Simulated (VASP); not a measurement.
Calculation: PBEsol GGA, VASP's PBE PAW potentials (set 64) (plane waves; VASP 6.6.1).

VASP ran on this input.

**POSCAR**
```
ZrS2
1
    1.8201929845    -3.1526667505     0.0000000000
    1.8201929845     3.1526667505     0.0000000000
    0.0000000000     0.0000000000     5.7987960045
Zr S
1 2
Direct
  0.0000000000   0.0000000000   0.0000000000
  0.3333330000   0.6666670000   0.2492740356
  0.6666670000   0.3333330000   0.7507259644
```

INCAR:
```
SYSTEM = ZrS2
PREC = Accurate; ENCUT = 400; LREAL = .FALSE.
LASPH = .TRUE.
EDIFF = 1E-6; NELM = 100; ALGO = Normal
LMAXMIX = 4
ISMEAR = 0; SIGMA = 0.05
GGA = PS
IBRION = 2; NSW = 60; ISIF = 3
EDIFFG = -0.02
LWAVE = .FALSE.; LCHARG = .FALSE.
```

**KPOINTS**
```
Automatic mesh
0
Gamma
6 6 4
0 0 0
```

POTCAR, in this order: Zr_sv S (PBE.64 set). Program: vasp_std.

What VASP printed:

File OSZICAR:
```
       N       E                     dE             d eps       ncg     rms          rms(c)
DAV:   1     0.151510598044E+03    0.15151E+03   -0.10752E+04   768   0.114E+03
DAV:   2    -0.163176017229E+02   -0.16783E+03   -0.16521E+03   976   0.287E+02
DAV:   3    -0.243561760037E+02   -0.80386E+01   -0.80249E+01  1376   0.610E+01
DAV:   4    -0.245050826031E+02   -0.14891E+00   -0.14888E+00  1024   0.757E+00
DAV:   5    -0.245096589939E+02   -0.45764E-02   -0.45763E-02  1288   0.102E+00    0.177E+01
DAV:   6    -0.226279301492E+02    0.18817E+01   -0.76534E+00   888   0.158E+01    0.848E+00
DAV:   7    -0.225478504485E+02    0.80080E-01   -0.64136E-01  1200   0.480E+00    0.348E+00
DAV:   8    -0.225466872445E+02    0.11632E-02   -0.68360E-02  1048   0.180E+00    0.773E-01
DAV:   9    -0.225464073284E+02    0.27992E-03   -0.83124E-03  1064   0.670E-01    0.395E-01
DAV:  10    -0.225465398579E+02   -0.13253E-03   -0.18154E-03  1144   0.318E-01    0.166E-01
DAV:  11    -0.225464885378E+02    0.51320E-04   -0.21782E-04  1040   0.102E-01    0.436E-02
DAV:  12    -0.225465009227E+02   -0.12385E-04   -0.48329E-05   952   0.453E-02    0.230E-02
DAV:  13    -0.225465000496E+02    0.87308E-06   -0.33963E-06   880   0.104E-02
   1 F= -.22546500E+02 E0= -.22546500E+02  d E =-.225465E+02
       N       E                     dE             d eps       ncg     rms          rms(c)
DAV:   1    -0.225490415961E+02   -0.25407E-02   -0.10068E-01   784   0.273E+00    0.387E-01
DAV:   2    -0.225474435274E+02    0.15981E-02   -0.60749E-03  1016   0.529E-01    0.157E-01
DAV:   3    -0.225470716127E+02    0.37191E-03   -0.92724E-04  1096   0.248E-01    0.520E-02
DAV:   4    -0.225470369678E+02    0.34645E-04   -0.14915E-04  1304   0.832E-02    0.378E-02
DAV:   5    -0.225470408561E+02   -0.38882E-05   -0.22148E-05  1096   0.311E-02    0.119E-02
DAV:   6    -0.225470425035E+02   -0.16474E-05   -0.63254E-06  1104   0.159E-02    0.413E-03
DAV:   7    -0.225470428371E+02   -0.33356E-06   -0.46408E-07   504   0.526E-03
   2 F= -.22547043E+02 E0= -.22547043E+02  d E =-.542787E-03
       N       E                     dE             d eps       ncg     rms          rms(c)
DAV:   1    -0.225472850313E+02   -0.24253E-03   -0.96638E-03   800   0.847E-01    0.120E-01
DAV:   2    -0.225471327905E+02    0.15224E-03   -0.58745E-04  1016   0.164E-01    0.491E-02
DAV:   3    -0.225470962096E+02    0.36581E-04   -0.89257E-05  1080   0.773E-02    0.161E-02
DAV:   4    -0.225470927170E+02    0.34926E-05   -0.14541E-05  1280   0.261E-02    0.118E-02
DAV:   5    -0.225470934396E+02   -0.72260E-06   -0.18029E-06   632   0.964E-03
   3 F= -.22547093E+02 E0= -.22547093E+02  d E =-.593390E-03
       N       E                     dE             d eps       ncg     rms          rms(c)
DAV:   1    -0.225496057757E+02   -0.25131E-02   -0.96874E-02   784   0.274E+00    0.410E-01
DAV:   2    -0.225475591033E+02    0.20467E-02   -0.80158E-03   872   0.733E-01    0.169E-01
DAV:   3    -0.225471547495E+02    0.40435E-03   -0.12971E-03  1104   0.250E-01    0.559E-02
DAV:   4    -0.225471447873E+02    0.99622E-05   -0.15218E-04  1256   0.766E-02    0.465E-02
DAV:   5    -0.225471521117E+02   -0.73244E-05   -0.31335E-05  1328   0.347E-02    0.157E-02
DAV:   6    -0.225471521796E+02   -0.67892E-07   -0.90992E-06  1168   0.184E-02
   4 F= -.22547152E+02 E0= -.22547152E+02  d E =-.587400E-04
       N       E                     dE             d eps       ncg     rms          rms(c)
DAV:   1    -0.225476820827E+02   -0.52997E-03   -0.17816E-02   784   0.118E+00    0.177E-01
DAV:   2    -0.225473031119E+02    0.37897E-03   -0.14515E-03   872   0.313E-01    0.723E-02
DAV:   3    -0.225472263195E+02    0.76792E-04   -0.24251E-04  1120   0.108E-01    0.244E-02
DAV:   4    -0.225472259102E+02    0.40932E-06   -0.26284E-05  1264   0.322E-02    0.201E-02
DAV:   5    -0.225472302385E+02   -0.43283E-05   -0.62360E-06  1176   0.154E-02    0.648E-03
DAV:   6    -0.225472316847E+02   -0.14462E-05   -0.10650E-06   512   0.749E-03    0.165E-03
DAV:   7    -0.225472317584E+02   -0.73765E-07   -0.30774E-07   440   0.373E-03
   5 F= -.22547232E+02 E0= -.22547232E+02  d E =-.138319E-03
```

OUTCAR:
```
------------------------ aborting loop because EDIFF is reached ----------------------------------------
  FORCE on cell =-STRESS in cart. coord.  units (eV):
  Direction    XX          YY          ZZ          XY          YZ          ZX
  --------------------------------------------------------------------------------------
  Total        0.0047784      0.0047784      0.0116952      0.0000000      0.0000000     -0.0000000
  in kB        0.1151814      0.1151814      0.2819084      0.0000000      0.0000000     -0.0000000
  external PRESSURE =       0.1707570 kB  Pullay stress =       0.0000000 kB
  volume of cell :       66.47
      direct lattice vectors                 reciprocal lattice vectors
     1.814840804 -3.143396501  0.000000000     0.275506259 -0.159063612  0.000000000
     1.814840804  3.143396501 -0.000000000     0.275506259  0.159063612  0.000000000
    -0.000000000  0.000000000  5.825605220     0.000000000  0.000000000  0.171655985
 POSITION                                       TOTAL-FORCE (eV/Angst)
 -----------------------------------------------------------------------------------
      0.00000     -0.00000      0.00000        -0.000000      0.000000      0.000000
      1.81484      1.04780      1.45344         0.000000     -0.000000     -0.018915
      1.81484     -1.04780      4.37217        -0.000000      0.000000      0.018915
 -----------------------------------------------------------------------------------
    total drift:                               -0.000000      0.000000      0.000000
  FREE ENERGIE OF THE ION-ELECTRON SYSTEM (eV)
  ---------------------------------------------------
  free  energy   TOTEN  =       -22.5472317584 eV

  energy  without entropy=      -22.5472317584  energy(sigma->0) =      -22.54723176

 reached required accuracy - stopping structural energy minimisation
```
(Selected blocks of OUTCAR.)

### CONTCAR
```
ZrS2
   1.00000000000000
     1.8148408037972477   -3.1433965013993932    0.0000000000000000
     1.8148408037972477    3.1433965013993932   -0.0000000000000000
    -0.0000000000000000    0.0000000000000000    5.8256052200894892
  Zr              S
     1     2
Direct
     0.0000000000000000    0.0000000000000000    0.0000000000000000
     0.3333330000000032    0.6666669999999968    0.2494914821907784
     0.6666669999999968    0.3333330000000032    0.7505085178092217
```

Without a dispersion term in the relaxation, distances and binding between the weakly bound layers, chains or molecules are unreliable, and so is what depends on them.

The compound is ZrS2 in the 1T layered structure. This run relaxes it. Symmetry was kept, so distortions that lower it aren't found. The start is the result of an earlier pass.
